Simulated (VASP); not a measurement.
# GeBr2 (Fm-3m) in VASP: notebook

GeBr2 is run at these levels: PBE; tasks: single point.

Program: VASP 6.6.1. These are calculated values, not measurements. Logs are shortened: lines on timing, memory, paths and dates and some standing lists are left out, and cuts for length are marked.

### 1 The cell of the first run

Symmetry: Fm-3m, No. 225, cubic system. The conventional cell has a = 7.000 Å, b = 7.000 Å, c = 7.000 Å, α = 90.00°, β = 90.00°, γ = 90.00°. Within 4.0 Å of Ge (site symmetry m-3m) lie 8 Br at 3.03 Å. Br (site symmetry -43m) has 4 Ge at 3.03 Å and 6 Br at 3.50 Å within 4.0 Å.

### 2 Single point, PBE

The input, INCAR:

```
PREC = Accurate
ENCUT = 500
EDIFF = 1E-6
ISMEAR = 0
SIGMA = 0.01
LREAL = F
LASPH = T
NELM = 120
ALGO = Normal
ISIF = 2
LWAVE = F
LCHARG = T
GGA = PE
LELF = T
LVHAR = T
NBANDS = 21
GGA_COMPAT = F
```

The input, KPOINTS:

```
Automatic mesh
0
Gamma
  8 8 8
```

The input, POSCAR:

```
GeBr2
1.0
    0.0000000000      3.5000489395      3.5000489395
    3.5000489395      0.0000000000      3.5000489395
    3.5000489395      3.5000489395      0.0000000000
Ge Br
1 2
Direct
    0.0000000000      0.0000000000      0.0000000000
    0.2500000000      0.2500000000      0.2500000000
    0.7500000000      0.7500000000      0.7500000000
```

Potentials or basis: VASP PAW PBE potentials, release 64 (Ge_d, Br).

Run with:

```sh
> cat potpaw_PBE.64/Ge_d/POTCAR potpaw_PBE.64/Br/POTCAR > POTCAR
> mpirun -np 1 vasp_std > vasp.out
```

OUTCAR:

```text
PREC = Accurate
   ENCUT = 500
   EDIFF = 1E-6
   ISMEAR = 0
   LREAL = F
   LASPH = T
   NELM = 120
   ISIF = 2
   GGA = PE

 ion  position               nearest neighbor table
   1  0.000  0.000  0.000-
   2  0.250  0.250  0.250-
   3  0.750  0.750  0.750-

  LATTYP: Found a face centered cubic cell.
 ALAT       =     7.0000978790

  Lattice vectors:

 A1 = (   0.0000000000,   3.5000489395,   3.5000489395)
 A2 = (   3.5000489395,   0.0000000000,   3.5000489395)
 A3 = (   3.5000489395,   3.5000489395,   0.0000000000)

Analysis of symmetry for initial positions (statically):
=====================================================================
 Subroutine PRICEL returns:
 Original cell was already a primitive cell.

 Routine SETGRP: Setting up the symmetry group for a
 face centered cubic supercell.

 Subroutine GETGRP returns: Found 48 space group operations
 (whereof 48 operations were pure point group operations)
 out of a pool of 48 trial point group operations.

The static configuration has the point symmetry O_h .

Analysis of symmetry for dynamics (positions and initial velocities):
=====================================================================
 Subroutine PRICEL returns:
 Original cell was already a primitive cell.

 Routine SETGRP: Setting up the symmetry group for a
 face centered cubic supercell.

 Subroutine GETGRP returns: Found 48 space group operations
 (whereof 48 operations were pure point group operations)
 out of a pool of 48 trial point group operations.

The dynamic configuration has the point symmetry O_h .

 Subroutine INISYM returns: Found 48 space group operations
 (whereof 48 operations are pure point group operations),
 and found     1 'primitive' translations

----------------------------------------------------------------------------------------

                                     Primitive cell

  volume of cell :      85.7536

  direct lattice vectors                    reciprocal lattice vectors
     0.000000000  3.500048940  3.500048940    -0.142855145  0.142855145  0.142855145
     3.500048940  0.000000000  3.500048940     0.142855145 -0.142855145  0.142855145
     3.500048940  3.500048940  0.000000000     0.142855145  0.142855145 -0.142855145

  length of vectors
     4.949816679  4.949816679  4.949816679     0.247432370  0.247432370  0.247432370

  position of ions in fractional coordinates (direct lattice)
     0.000000000  0.000000000  0.000000000
     0.250000000  0.250000000  0.250000000
     0.750000000  0.750000000  0.750000000

  ion indices of the primitive-cell ions
   primitive index   ion index
                 1           1
                 2           2
                 3           3

----------------------------------------------------------------------------------------

 KPOINTS: Automatic mesh

Automatic generation of k-mesh.
 Grid dimensions read from file:
 generate k-points for:    8    8    8

 Generating k-lattice:

  Cartesian coordinates                     Fractional coordinates (reciprocal lattice)
    -0.017856893  0.017856893  0.017856893     0.125000000  0.000000000  0.000000000
     0.017856893 -0.017856893  0.017856893     0.000000000  0.125000000  0.000000000
     0.017856893  0.017856893 -0.017856893     0.000000000  0.000000000  0.125000000

  Length of vectors
     0.030929046  0.030929046  0.030929046

  Shift w.r.t. Gamma in fractional coordinates (k-lattice)
     0.000000000  0.000000000  0.000000000

 Subroutine IBZKPT returns following result:
 ===========================================

 Found     29 irreducible k-points:

 Following reciprocal coordinates:
            Coordinates               Weight
  0.000000  0.000000  0.000000      1.000000
  0.125000  0.000000  0.000000      8.000000
  0.250000  0.000000  0.000000      8.000000
  0.375000  0.000000  0.000000      8.000000
  0.500000  0.000000  0.000000      4.000000
  0.125000  0.125000  0.000000      6.000000
[... 16 lines left out ...]
  0.500000  0.250000  0.125000     48.000000
 -0.375000  0.250000  0.125000     24.000000
 [... further k-points ...]
   k-points           NKPTS =     29   k-points in BZ     NKDIM =     29   number of bands    NBANDS=     21
   number of dos      NEDOS =    301   number of ions     NIONS =      3
   total plane-waves  NPLWV =  46656
   dimension x,y,z NGX =    36 NGY =   36 NGZ =   36
   dimension x,y,z NGXF=    72 NGYF=   72 NGZF=   72
   ions per type =               1   2
   NGX,Y,Z   is equivalent  to a cutoff of  12.09, 12.09, 12.09 a.u.
   NGXF,Y,Z  is equivalent  to a cutoff of  24.18, 24.18, 24.18 a.u.
 SYSTEM =  unknown system
   PREC   = accura    normal or accurate (medium, high low for compatibility)
   ISTART =      0    job   : 0-new  1-cont  2-samecut
   ICHARG =      2    charge: 1-file 2-atom 10-const
   ISPIN  =      1    spin polarized calculation?
   LNONCOLLINEAR =      F non collinear calculations
   LSORBIT =      F    spin-orbit coupling
   LASPH  =      T    aspherical Exc in radial PAW
   ENCUT  =  500.0 eV  36.75 Ry    6.06 a.u.   9.02  9.02  9.02*2*pi/ulx,y,z
   NELM   =    120;   NELMIN=  2; NELMDL= -5     # of ELM steps
   EDIFF  = 0.1E-05   stopping-criterion for ELM
   LREAL  =      F    real-space projection
   EDIFFG = 0.1E-04   stopping-criterion for IOM
   NSW    =      0    number of steps for IOM
   IBRION =     -1    ionic relax: 0-MD 1-quasi-New 2-CG
   NFREE  =      0    steps in history (QN), initial steepest desc. (CG)
   ISIF   =      2    stress and relaxation
   ISYM   =      2    0-nonsym 1-usesym 2-fastsym
   POTIM  = 0.5000    time-step for ionic-motion
   TEBEG  =    0.0;   TEEND  =   0.0 temperature during run
   PSTRESS=    0.0 pullay stress
   NELECT =      28.0000    total number of electrons
   NUPDOWN=      -1.0000    fix difference up-down
   EMIN   =  10.00;   EMAX   =-10.00  energy-range for DOS
   EFERMI =   0.00;   METHOD = LEGACY
   ISMEAR =     0;   SIGMA  =   0.01  broadening in eV -4-tet -1-fermi 0-gaus
   EFERMI_NEDOS =   21; number of points for ismear=-14 and -15
   IALGO  =     38    algorithm
   IMIX   =      4    mixing-type and parameters
     AMIX     =   0.40;   BMIX     =  1.00
     AMIX_MAG =   1.60;   BMIX_MAG =  1.00
  volume/ion in A,a.u.               =      28.58       192.90
  Fermi-wavevector in a.u.,A,eV,Ry     =   1.127310  2.130307 17.290665  1.270828
  Thomas-Fermi vector in A             =   2.263996
   LORBIT       =      0    0 simple, 1 ext, 2 COOP (PROOUT), +10 PAW based schemes
   GGA     = PE    functional components
   LHFCALC =     F    Hartree Fock is set to
   AEXX    =    0.0000 exact exchange contribution
   IVDW    =     0    specifies the selected vdW correction
   LEPSILON=     F    determine dielectric tensor
   LRPA    =     F    only Hartree local field effects (RPA)
 non-spin polarized calculation
 Gauss-broadening in eV      SIGMA  =   0.01
  energy-cutoff  :      500.00
  volume of cell :       85.75
 maximum number of plane-waves:      2204
   NGX = 17   NGY = 17   NGZ = 17

 number of electron      27.9999986 magnetization

 Free energy of the ion-electron system (eV)
  ---------------------------------------------------
  ext. energy  EPLUGINS =         0.00000000
  ---------------------------------------------------
  free energy    TOTEN  =        -8.92881268 eV

  energy without entropy =       -8.92881268  energy(sigma->0) =       -8.92881268

 E-fermi :   1.5042     XC(G=0):  -8.7312

 val. band max:        1.4584161017   @ k =   0.5000   0.5000   0.0000
 cond. band min:       3.2455992559   @ k =   0.2500   0.2500   0.0000
 fundamental gap:      1.7871831543
 Fermi energy:         1.5042063719

 k-point     1 :       0.0000    0.0000    0.0000
  band No.  band energies     occupation
      1     -23.1447      2.00000
      2     -23.1447      2.00000
      3     -23.1436      2.00000
      4     -23.1436      2.00000
      5     -23.1436      2.00000
      6     -13.0690      2.00000
[... 13 lines left out ...]
     20       8.7517      0.00000
     21      13.6174      0.00000

 k-point     2 :       0.1250    0.0000    0.0000
  band No.  band energies     occupation
      1     -23.1447      2.00000
      2     -23.1447      2.00000
      3     -23.1437      2.00000
      4     -23.1435      2.00000
      5     -23.1435      2.00000
      6     -13.0106      2.00000
[... 13 lines left out ...]
     20       9.0118      0.00000
     21      12.6958      0.00000

 k-point     3 :       0.2500    0.0000    0.0000
  band No.  band energies     occupation
      1     -23.1447      2.00000
      2     -23.1447      2.00000
      3     -23.1438      2.00000
      4     -23.1434      2.00000
      5     -23.1434      2.00000
      6     -12.8451      2.00000
[... 13 lines left out ...]
     20       9.6999      0.00000
     21      11.9327      0.00000

 k-point     4 :       0.3750    0.0000    0.0000
  band No.  band energies     occupation
      1     -23.1447      2.00000
      2     -23.1447      2.00000
      3     -23.1440      2.00000
      4     -23.1433      2.00000
      5     -23.1433      2.00000
      6     -12.6010      2.00000
[... 13 lines left out ...]
     20      10.1567      0.00000
     21      12.5869      0.00000

 k-point     5 :       0.5000    0.0000    0.0000
  band No.  band energies     occupation
      1     -23.1448      2.00000
      2     -23.1448      2.00000
      3     -23.1441      2.00000
      4     -23.1432      2.00000
      5     -23.1432      2.00000
      6     -12.3397      2.00000
[... 13 lines left out ...]
     20      10.1810      0.00000
     21      12.2197      0.00000
[... 382 lines left out ...]
     20      10.7033      0.00000
     21      12.8265      0.00000

 k-point    22 :       0.3750    0.2500    0.1250
  band No.  band energies     occupation
      1     -23.1448      2.00000
      2     -23.1447      2.00000
      3     -23.1440      2.00000
      4     -23.1434      2.00000
      5     -23.1433      2.00000
      6     -12.7252      2.00000
[... 13 lines left out ...]
     20      10.3326      0.00000
     21      12.3946      0.00000

 k-point    23 :       0.5000    0.2500    0.1250
  band No.  band energies     occupation
      1     -23.1448      2.00000
      2     -23.1447      2.00000
      3     -23.1440      2.00000
      4     -23.1434      2.00000
      5     -23.1432      2.00000
      6     -12.5199      2.00000
[... 13 lines left out ...]
     20      10.8698      0.00000
     21      12.2552      0.00000

 k-point    24 :      -0.3750    0.2500    0.1250
  band No.  band energies     occupation
      1     -23.1448      2.00000
      2     -23.1447      2.00000
      3     -23.1439      2.00000
      4     -23.1435      2.00000
      5     -23.1432      2.00000
      6     -12.3014      2.00000
[... 13 lines left out ...]
     20      11.3728      0.00000
     21      11.6092      0.00000

 [... further k-points ...]

------------------------ aborting loop because EDIFF is reached ----------------------------------------

  FORCE on cell =-STRESS in cart. coord.  units (eV):
  Direction    XX          YY          ZZ          XY          YZ          ZX
  --------------------------------------------------------------------------------------
  -------------------------------------------------------------------------------------
  Total       -0.0365436     -0.0365436     -0.0365436      0.0000000      0.0000000      0.0000000
  in kB       -0.6827625     -0.6827625     -0.6827625      0.0000000      0.0000000      0.0000000
  external PRESSURE =      -0.6827625 kB  Pullay stress =       0.0000000 kB

 VOLUME and BASIS-vectors are now :
 -----------------------------------------------------------------------------
  energy-cutoff  :      500.00
  volume of cell :       85.75
      direct lattice vectors                 reciprocal lattice vectors
     0.000000000  3.500048940  3.500048940    -0.142855145  0.142855145  0.142855145
     3.500048940  0.000000000  3.500048940     0.142855145 -0.142855145  0.142855145
     3.500048940  3.500048940  0.000000000     0.142855145  0.142855145 -0.142855145

 POSITION                                       TOTAL-FORCE (eV/Angst)
 -----------------------------------------------------------------------------------
      0.00000      0.00000      0.00000         0.000000      0.000000      0.000000
      1.75002      1.75002      1.75002        -0.000000     -0.000000     -0.000000
      5.25007      5.25007      5.25007         0.000000      0.000000     -0.000000
 -----------------------------------------------------------------------------------
    total drift:                               -0.000000      0.000000      0.000000

  FREE ENERGIE OF THE ION-ELECTRON SYSTEM (eV)
  ---------------------------------------------------
  free  energy   TOTEN  =        -8.9288126785 eV

  energy  without entropy=       -8.9288126785  energy(sigma->0) =       -8.92881268
```

It took 42 s on 1 thread of Intel Xeon (Emerald Rapids), shared host; peak memory 0.22 GiB.

What came out:

```
Free energy            : -8.9288 eV
Pressure               : -0.1 GPa
Band gap on the k mesh : 1.79 eV (least direct gap 2.01 eV)
```

A k mesh can miss the band edges.

(Part 1 of 2 ends here.)
